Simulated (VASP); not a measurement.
All values below come from PBEsol GGA, VASP's PBE PAW potentials (set 64) (plane waves; VASP).

VASP ran on this input.

**INCAR**
```
SYSTEM = MgWF6
PREC = Accurate
ENCUT = 400
EDIFF = 1E-6
NELM = 100
ALGO = Normal
LREAL = .FALSE.
LASPH = .TRUE.
ISMEAR = -1
SIGMA = 0.01
GGA = PS
LMAXMIX = 6
LWAVE = .FALSE.
LCHARG = .FALSE.
ISIF = 3
ISPIN = 2
LORBIT = 11
IBRION = 2
NSW = 50
EDIFFG = -0.01
```

KPOINTS:
```
Automatic
0
gamma
3 3 3
0 0 0
```

### POSCAR
```
MgWF6
1.0
  2.5696700000   1.4836000000   4.6580030000
 -2.5696700000   1.4836000000   4.6580030000
  0.0000000000  -2.9671990000   4.6580030000
Mg W F
1 1 6
Cartesian
  0.0000000000   0.0000005000   6.9870045000
  0.0000000000   0.0000000000   0.0000000000
 -1.0009301494  -1.2617460414   8.1313687030
  1.0009301494   1.2617470414   5.8426402970
  1.5931697033  -0.2359570435   8.1313687030
 -1.5931697033   0.2359580435   5.8426402970
 -0.5922395539   1.4977048306   8.1313687030
  0.5922395539  -1.4977038306   5.8426402970
```

POTCAR, in this order: Mg W_sv F (PBE.64 set). Program: vasp_std. The INCAR's line for the spin-polarised start is left out here.

At this cut-off the stress carries a Pulay error, which pulls relaxed volumes low. Energy and stress use the plane-wave basis of the starting cell. The run has a spin-polarised start. Other spin orders were not tried in this run. Unless said otherwise, spin-orbit coupling is left out, though it shifts the bands of the heavy elements here.

Q: Predict the energy per atom (σ→0), cell moment, volume per atom, band gap (on the k-mesh).

A: 
```json
{
  "energy per atom (σ→0)": "-6.214 eV/atom",
  "cell_moment": "2.00 μB",
  "band gap (on the k-mesh)": "none (metal, semimetal or under 0.01 eV)",
  "volume_per_atom": "11.77 Å^3/atom"
}
```

OSZICAR:
```
...
  27 F= -.49709861E+02 E0= -.49708577E+02  d E =-.639988E-04  mag=     2.0000
       N       E                     dE             d eps       ncg     rms          rms(c)
DAV:   1    -0.497098950782E+02   -0.34931E-04   -0.64643E-02   840   0.173E+00    0.911E-02
DAV:   2    -0.497099244058E+02   -0.29328E-04   -0.13354E-03   919   0.245E-01    0.496E-02
DAV:   3    -0.497099114262E+02    0.12980E-04   -0.36570E-05  1018   0.475E-02    0.328E-02
DAV:   4    -0.497099136098E+02   -0.21835E-05   -0.16536E-05   885   0.193E-02    0.252E-02
DAV:   5    -0.497099139251E+02   -0.31537E-06   -0.34857E-06   632   0.810E-03
  28 F= -.49709914E+02 E0= -.49708625E+02  d E =-.116795E-03  mag=     2.0000
```

The structure comes from a computed database's MgWF6 entry; how it stands against other phases isn't given here. This run relaxes it. Symmetry was kept, so distortions that lower it aren't found. The k-mesh is coarse (spacing up to 0.52 per Å, 2π included), so the numbers may not be converged in it. The run is one of a series of settings (EDIFFG = -0.01, IBRION = 2, ISIF = 3, NSW = 50 against the base run), some of them coarse on purpose.
